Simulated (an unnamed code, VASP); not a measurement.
## Two plane-wave programs on CuP

```xyz
4
Lattice="3.8337 0.0000 0.0000 -1.9169 3.3201 0.0000 0.0000 0.0000 31.5949" Properties=species:S:1:pos:R:3 pbc="T T T"
Cu    0.0000    0.0000    7.6252
Cu    0.0000    2.2134   10.3748
P     1.9169    1.1067    7.9215
P     1.9169    1.1067   10.0785
```

Alike in both runs: functional PBE; dispersion D3(BJ); k mesh 12 × 12 × 1; occupations gaussian, width 0.1 eV; no spin polarisation.

The unnamed code relaxed the structure, and its values are those at the end. VASP's run is a single point on that final structure, the one shown.

```csv
,VASP,unnamed code
version,VASP 6.6.1,unnamed code
potentials or method,"VASP PAW PBE potentials, release 64 (Cu, P)","scalar-relativistic, plane waves, PAW"
plane-wave cutoff (eV),520,420
valence electrons in the cell,32,48
```

The unnamed code gave:

| Property | Result |
| --- | --- |
| gap on the k mesh at the Fermi level (eV) | none |
| rms of the force components (eV/Å) | 0.001 |

Task: Which values does VASP return?

Result: gap on the k mesh at the Fermi level (eV): none; rms of the force components (eV/Å): 0.034.

A gap of «none» marks a metal or a gap that the smearing closes. The two sets of potentials don't hold the same shells in valence. The unnamed code warned: «structure_snapped_to_symmetry».

Time and hardware:

|  | unnamed code | VASP |
| --- | --- | --- |
| wall time | 195 s | not given |
| run on | 1 thread | 1 core |
| processor | Arm Neoverse N1 | Intel Xeon Platinum 8375C (Ice Lake) |
| launch command | `dft run input.yaml --threads 1 --pin off --max-ram 2560MiB --backend cpu --events-out ev --progress --plain --runs-dir out` | `mpirun -np 1 vasp_std > vasp.out` |

Each time is that of a single run on a shared host, so it is rough. The unnamed code's time covers its whole relaxation, of 5 steps. The unnamed code was a development build. These times show the scale of the cost.
